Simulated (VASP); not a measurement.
BP (zinc blende), at 1.04 of the tabulated volume:

```xyz
2
Lattice="0.0000 2.2999 2.2999 2.2999 0.0000 2.2999 2.2999 2.2999 0.0000" Properties=species:S:1:pos:R:3 pbc="T T T"
B      0.0000     0.0000     0.0000
P      1.1499     1.1499     1.1499
```

The lowest empty band near the point 0.84 of the way from Γ to X (the lowest empty level of all points computed lies at 0.81), direction across the valley's axis, from mBJ (TB09) with spin-orbit coupling in VASP (PAW); its two spin partners are averaged. The gap over the points computed is 2.12 eV, and the next band on that side lies 0.94 eV away at the edge.

Numerical set-up: 520 eV cut-off, 11×11×11 Γ-centred mesh, Gaussian smearing of 0.050 eV, potentials B P.

```tsv
distance from the 0.84 point in k (1/Å)	distance in energy (meV)
0.018	5.1
0.025	9.8
0.035	19.3
0.050	39.3
0.070	76.6
```

Task: Fit E(1 + αE) = ħ²k²/2m* (ħ²/2m0 = 3.810 eV Å²) and predict the row at 0.095 1/Å.

Result: The rows don't resolve α, so a parabola serves: the electron mass is m* = 0.243 m0, and so 141.3 meV. The run gave 140.1 meV, -1.2 meV from the fit.

Left out are points under 3 meV from the edge, since the levels carry 0.1 meV, and points farther than half the way to the next band.

The compound is BP in the zinc blende structure. The cell was not relaxed at this level.
